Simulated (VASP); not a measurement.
# ZrPbO3 (Pm-3m) in VASP: single point with HSE06

Aim: the single point of ZrPbO3 with HSE06.

Everything below comes from runs of VASP 6.6.1. Logs are shortened: lines on timing, memory, paths and dates and some standing lists are left out, and cuts for length are marked.

## 1. The cell of the first run

It takes space group Pm-3m (No. 221, cubic). The conventional cell has a = 4.141 Å, b = 4.141 Å, c = 4.141 Å, α = 90.00°, β = 90.00°, γ = 90.00°. Within 3.9 Å of Pb (site symmetry m-3m) lie 12 O at 2.93 Å and 8 Zr at 3.59 Å. Zr (site symmetry m-3m) has 6 O at 2.07 Å within 2.7 Å. Within 2.7 Å of O (site symmetry 4/mmm) lie 2 Zr at 2.07 Å.

## 2. Single point, HSE06

POSCAR reads:

```
ZrPbO3
1.0
    4.1411442471      0.0000000000      0.0000000000
    0.0000000000      4.1411442471      0.0000000000
    0.0000000000      0.0000000000      4.1411442471
Pb Zr O
1 1 3
Direct
    0.0000000000      0.0000000000      0.0000000000
    0.5000000000      0.5000000000      0.5000000000
    0.5000000000      0.5000000000      0.0000000000
    0.0000000000      0.5000000000      0.5000000000
    0.5000000000      0.0000000000      0.5000000000
```

INCAR.step1 reads:

```
SYSTEM = ZrPbO3
PREC = Accurate ; ENCUT = 520
EDIFF = 1E-5 ; ISMEAR = 0
SIGMA = 0.01 ; LREAL = .FALSE.
LASPH = .TRUE. ; NELM = 120
ALGO = Normal ; ISIF = 2
LWAVE = .TRUE. ; LCHARG = .FALSE.
GGA = PE ; NBANDS = 30
GGA_COMPAT = .FALSE.
```

INCAR.step2 reads:

```
SYSTEM = ZrPbO3
PREC = Accurate ; ENCUT = 520
EDIFF = 1E-6 ; ISMEAR = 0
SIGMA = 0.01 ; LREAL = .FALSE.
LASPH = .TRUE. ; NELM = 120
ALGO = Normal ; ISIF = 2
LWAVE = .FALSE. ; LCHARG = .FALSE.
GGA = PE ; LHFCALC = .TRUE.
HFSCREEN = 0.2079 ; PRECFOCK = Normal
ISTART = 1 ; NBANDS = 30
GGA_COMPAT = .FALSE.
```

KPOINTS reads:

```
Automatic mesh
0
G
  4 4 4
  0 0 0
```

Potentials or basis: VASP PAW PBE potentials, release 64 (Pb_d, Zr_sv, O).

Started as:

```console
> cat potpaw_PBE.64/Pb_d/POTCAR potpaw_PBE.64/Zr_sv/POTCAR potpaw_PBE.64/O/POTCAR > POTCAR
> cp INCAR.step1 INCAR
> mpirun -np 1 vasp_std > vasp.out
> cp INCAR.step2 INCAR
> mpirun -np 1 vasp_std > vasp.out
```

OUTCAR:

```text
SYSTEM = ZrPbO3
   PREC = Accurate
   ENCUT = 520
   EDIFF = 1E-6
   ISMEAR = 0
   LREAL = .FALSE.
   LASPH = .TRUE.
   NELM = 120
   ISIF = 2
   GGA = PE
   LHFCALC = .TRUE.
   HFSCREEN = 0.2079
   PRECFOCK = Normal
   ISTART = 1

 ion  position               nearest neighbor table
   1  0.000  0.000  0.000-   3 2.93   4 2.93   5 2.93   4 2.93   5 2.93   3 2.93   4 2.93   4 2.93
                             3 2.93   5 2.93   5 2.93   3 2.93   2 3.59   2 3.59   2 3.59   2 3.59
   2  0.500  0.500  0.500-   3 2.07   4 2.07   5 2.07   3 2.07   5 2.07   4 2.07   1 3.59   1 3.59
                             1 3.59   1 3.59   1 3.59   1 3.59   1 3.59   1 3.59
   3  0.500  0.500  0.000-   2 2.07   2 2.07   1 2.93   1 2.93   1 2.93   1 2.93
   4  0.000  0.500  0.500-   2 2.07   2 2.07   1 2.93   1 2.93   1 2.93   1 2.93
   5  0.500  0.000  0.500-   2 2.07   2 2.07   1 2.93   1 2.93   1 2.93   1 2.93

  LATTYP: Found a simple cubic cell.
 ALAT       =     4.1411442471

  Lattice vectors:

 A1 = (   4.1411442471,   0.0000000000,   0.0000000000)
 A2 = (   0.0000000000,   4.1411442471,   0.0000000000)
 A3 = (   0.0000000000,   0.0000000000,   4.1411442471)

Analysis of symmetry for initial positions (statically):
=====================================================================
 Subroutine PRICEL returns:
 Original cell was already a primitive cell.

 Routine SETGRP: Setting up the symmetry group for a
 simple cubic supercell.

 Subroutine GETGRP returns: Found 48 space group operations
 (whereof 48 operations were pure point group operations)
 out of a pool of 48 trial point group operations.

The static configuration has the point symmetry O_h .

Analysis of symmetry for dynamics (positions and initial velocities):
=====================================================================
 Subroutine PRICEL returns:
 Original cell was already a primitive cell.

 Routine SETGRP: Setting up the symmetry group for a
 simple cubic supercell.

 Subroutine GETGRP returns: Found 48 space group operations
 (whereof 48 operations were pure point group operations)
 out of a pool of 48 trial point group operations.

The dynamic configuration has the point symmetry O_h .

 Subroutine INISYM returns: Found 48 space group operations
 (whereof 48 operations are pure point group operations),
 and found     1 'primitive' translations

----------------------------------------------------------------------------------------

                                     Primitive cell

  volume of cell :      71.0168

  direct lattice vectors                    reciprocal lattice vectors
     4.141144247  0.000000000  0.000000000     0.241479152  0.000000000  0.000000000
     0.000000000  4.141144247  0.000000000     0.000000000  0.241479152  0.000000000
     0.000000000  0.000000000  4.141144247     0.000000000  0.000000000  0.241479152

  length of vectors
     4.141144247  4.141144247  4.141144247     0.241479152  0.241479152  0.241479152

  position of ions in fractional coordinates (direct lattice)
     0.000000000  0.000000000  0.000000000
     0.500000000  0.500000000  0.500000000
     0.500000000  0.500000000  0.000000000
     0.000000000  0.500000000  0.500000000
     0.500000000  0.000000000  0.500000000

  ion indices of the primitive-cell ions
   primitive index   ion index
                 1           1
                 2           2
                 3           3
                 4           4
                 5           5

----------------------------------------------------------------------------------------

 KPOINTS: Automatic mesh

Automatic generation of k-mesh.
 Grid dimensions read from file:
 generate k-points for:    4    4    4

 Generating k-lattice:

  Cartesian coordinates                     Fractional coordinates (reciprocal lattice)
     0.060369788  0.000000000  0.000000000     0.250000000  0.000000000  0.000000000
     0.000000000  0.060369788  0.000000000     0.000000000  0.250000000  0.000000000
     0.000000000  0.000000000  0.060369788     0.000000000  0.000000000  0.250000000

  Length of vectors
     0.060369788  0.060369788  0.060369788

  Shift w.r.t. Gamma in fractional coordinates (k-lattice)
     0.000000000  0.000000000  0.000000000

 Subroutine IBZKPT returns following result:
 ===========================================

 Found     10 irreducible k-points:

 Following reciprocal coordinates:
            Coordinates               Weight
  0.000000  0.000000  0.000000      1.000000
  0.250000  0.000000  0.000000      6.000000
  0.500000  0.000000  0.000000      3.000000
  0.250000  0.250000  0.000000     12.000000
  0.500000  0.250000  0.000000     12.000000
  0.500000  0.500000  0.000000      3.000000
  0.250000  0.250000  0.250000      8.000000
  0.500000  0.250000  0.250000     12.000000
  0.500000  0.500000  0.250000      6.000000
  0.500000  0.500000  0.500000      1.000000
   k-points           NKPTS =     10   k-points in BZ     NKDIM =     64   number of bands    NBANDS=     30
   number of dos      NEDOS =    301   number of ions     NIONS =      5
   total plane-waves  NPLWV =  32768
   dimension x,y,z NGX =    32 NGY =   32 NGZ =   32
   dimension x,y,z NGXF=    64 NGYF=   64 NGZF=   64
   ions per type =               1   1   3
   NGX,Y,Z   is equivalent  to a cutoff of  12.85, 12.85, 12.85 a.u.
   NGXF,Y,Z  is equivalent  to a cutoff of  25.69, 25.69, 25.69 a.u.
 SYSTEM =  ZrPbO3
   PREC   = accura    normal or accurate (medium, high low for compatibility)
   ISTART =      1    job   : 0-new  1-cont  2-samecut
   ICHARG =      0    charge: 1-file 2-atom 10-const
   ISPIN  =      1    spin polarized calculation?
   LNONCOLLINEAR =      F non collinear calculations
   LSORBIT =      F    spin-orbit coupling
   LASPH  =      T    aspherical Exc in radial PAW
   ENCUT  =  520.0 eV  38.22 Ry    6.18 a.u.   7.70  7.70  7.70*2*pi/ulx,y,z
   NELM   =    120;   NELMIN=  2; NELMDL=  0     # of ELM steps
   EDIFF  = 0.1E-05   stopping-criterion for ELM
   LREAL  =      F    real-space projection
   EDIFFG = 0.1E-04   stopping-criterion for IOM
   NSW    =      0    number of steps for IOM
   IBRION =     -1    ionic relax: 0-MD 1-quasi-New 2-CG
   NFREE  =      0    steps in history (QN), initial steepest desc. (CG)
   ISIF   =      2    stress and relaxation
   ISYM   =      3    0-nonsym 1-usesym 2-fastsym
   POTIM  = 0.5000    time-step for ionic-motion
   TEBEG  =    0.0;   TEEND  =   0.0 temperature during run
   PSTRESS=    0.0 pullay stress
   NELECT =      44.0000    total number of electrons
   NUPDOWN=      -1.0000    fix difference up-down
   EMIN   =  10.00;   EMAX   =-10.00  energy-range for DOS
   EFERMI =   0.00;   METHOD = LEGACY
   ISMEAR =     0;   SIGMA  =   0.01  broadening in eV -4-tet -1-fermi 0-gaus
   EFERMI_NEDOS =   21; number of points for ismear=-14 and -15
   IALGO  =     38    algorithm
   IMIX   =      1    mixing-type and parameters
     AMIX     =   0.40;   BMIX     =  1.00
     AMIX_MAG =   1.60;   BMIX_MAG =  1.00
  volume/ion in A,a.u.               =      14.20        95.85
  Fermi-wavevector in a.u.,A,eV,Ry     =   1.395636  2.637369 26.501410  1.947799
  Thomas-Fermi vector in A             =   2.519068
   LORBIT       =      0    0 simple, 1 ext, 2 COOP (PROOUT), +10 PAW based schemes
   GGA     = PE    functional components
   LHFCALC =     T    Hartree Fock is set to
   PRECFOCK=normal    Normal, Fast or Accurate (Low or Medium for compatibility)
   ENCUT4O =  -1.0   cutoff for four orbital integrals eV
   NKREDX  =     1    reduce k-point grid by
   NKREDY  =     1    reduce k-point grid by
   NKREDZ  =     1    reduce k-point grid by
   AEXX    =    0.2500 exact exchange contribution
   HFSCREEN=    0.2079 screening length (either q_TF or 0.3 A-1)
   HFSCREENC=   0.2079 screening length for correlation (either q_TF or 0.3 A-1)
   ENCUTFOCK=  -1.0 apply spherical cutoff to Coloumb kernel
   IVDW    =     0    specifies the selected vdW correction
   LEPSILON=     F    determine dielectric tensor
   LRPA    =     F    only Hartree local field effects (RPA)
 non-spin polarized calculation
 Gauss-broadening in eV      SIGMA  =   0.01
  energy-cutoff  :      520.00
  volume of cell :       71.02
 maximum number of plane-waves:      1936
 NGX is ok and might be reduce to    32
  NGX = 24; NGY = 24; NGZ = 24

 number of electron      44.0000011 magnetization

 Free energy of the ion-electron system (eV)
  ---------------------------------------------------
  ext. energy  EPLUGINS =         0.00000000
  ---------------------------------------------------
  free energy    TOTEN  =       -47.50078853 eV

  energy without entropy =      -47.50078853  energy(sigma->0) =      -47.50078853

 E-fermi :   4.8279     XC(G=0):  -9.0594

 val. band max:        4.7785425834   @ k =   0.5000   0.0000   0.0000
 cond. band min:       8.2621827235   @ k =   0.5000   0.0000   0.0000
 fundamental gap:      3.4836401401
 Fermi energy:         4.8278885430

 k-point     1 :       0.0000    0.0000    0.0000
  band No.  band energies     occupation
      1     -45.1488      2.00000
      2     -21.9749      2.00000
      3     -21.9749      2.00000
      4     -21.9749      2.00000
      5     -13.8639      2.00000
      6     -13.3833      2.00000
[... 22 lines left out ...]
     29      13.8946      0.00000
     30      13.8946      0.00000

 k-point     2 :       0.2500    0.0000    0.0000
  band No.  band energies     occupation
      1     -45.1464      2.00000
      2     -22.1643      2.00000
      3     -21.9695      2.00000
      4     -21.9695      2.00000
      5     -13.6749      2.00000
      6     -13.3175      2.00000
[... 22 lines left out ...]
     29      13.9805      0.00000
     30      15.6265      0.00000

 k-point     3 :       0.5000    0.0000    0.0000
  band No.  band energies     occupation
      1     -45.1440      2.00000
      2     -22.3389      2.00000
      3     -21.9640      2.00000
      4     -21.9640      2.00000
      5     -13.5769      2.00000
      6     -13.2412      2.00000
[... 220 lines left out ...]
     29      16.6429      0.00000
     30      18.0614      0.00000

 k-point    10 :       0.5000    0.5000    0.5000
  band No.  band energies     occupation
      1     -45.1345      2.00000
      2     -22.3122      2.00000
      3     -22.3121      2.00000
      4     -22.3121      2.00000
      5     -12.6541      2.00000
      6     -12.6541      2.00000
[... 22 lines left out ...]
     29      16.7778      0.00000
     30      16.7778      0.00000

------------------------ aborting loop because EDIFF is reached ----------------------------------------

  FORCE on cell =-STRESS in cart. coord.  units (eV):
  Direction    XX          YY          ZZ          XY          YZ          ZX
  --------------------------------------------------------------------------------------
  -------------------------------------------------------------------------------------
  Total        0.5709912      0.5709912      0.5709912     -0.0000000      0.0000000      0.0000000
  in kB       12.8818711     12.8818711     12.8818711     -0.0000000      0.0000000      0.0000000
  external PRESSURE =      12.8818711 kB  Pullay stress =       0.0000000 kB

 VOLUME and BASIS-vectors are now :
 -----------------------------------------------------------------------------
  energy-cutoff  :      520.00
  volume of cell :       71.02
      direct lattice vectors                 reciprocal lattice vectors
     4.141144247  0.000000000  0.000000000     0.241479152  0.000000000  0.000000000
     0.000000000  4.141144247  0.000000000     0.000000000  0.241479152  0.000000000
     0.000000000  0.000000000  4.141144247     0.000000000  0.000000000  0.241479152

 POSITION                                       TOTAL-FORCE (eV/Angst)
 -----------------------------------------------------------------------------------
      0.00000      0.00000      0.00000         0.000000      0.000000      0.000000
      2.07057      2.07057      2.07057         0.000000      0.000000      0.000000
      2.07057      2.07057      0.00000         0.000000      0.000000      0.000000
      0.00000      2.07057      2.07057         0.000000      0.000000      0.000000
      2.07057      0.00000      2.07057         0.000000      0.000000      0.000000
 -----------------------------------------------------------------------------------
    total drift:                                0.000002      0.000003      0.000001

  FREE ENERGIE OF THE ION-ELECTRON SYSTEM (eV)
  ---------------------------------------------------
  free  energy   TOTEN  =       -47.5007885270 eV

  energy  without entropy=      -47.5007885270  energy(sigma->0) =      -47.50078853
```

It took 63 min on 1 thread of Intel Xeon 8259CL, shared host; peak memory 0.31 GiB.

Results:

```yaml
Free_energy: -47.5008 eV
Pressure: 1.3 GPa
Band_gap_on_the_k_mesh: 3.48 eV
```

Levels at points of the mesh, in eV from the valence-band top:
```
           k point  band 18  band 19  band 20  band 21  band 22  band 23  band 24  band 25  band 26  band 27
(0.00, 0.00, 0.00)    -1.29    -1.29    -0.73    -0.73    -0.73     5.08     5.08     5.08     7.93     7.93
(0.50, 0.00, 0.00)    -1.92    -1.55    -0.76    -0.76     0.00     3.48     5.14     6.45     6.45     8.20
(0.50, 0.50, 0.00)    -2.38    -2.38    -1.59    -1.18    -0.17     5.56     5.68     5.68     7.49     7.49
(0.50, 0.50, 0.50)    -4.52    -4.14    -0.20    -0.20    -0.20     7.08     7.08     7.08     8.98     8.98
```

Caveat: the PAW data sets were made with another functional, which shifts forces and pressure a little; spin-orbit coupling is left out, which moves the levels of the heavy elements.
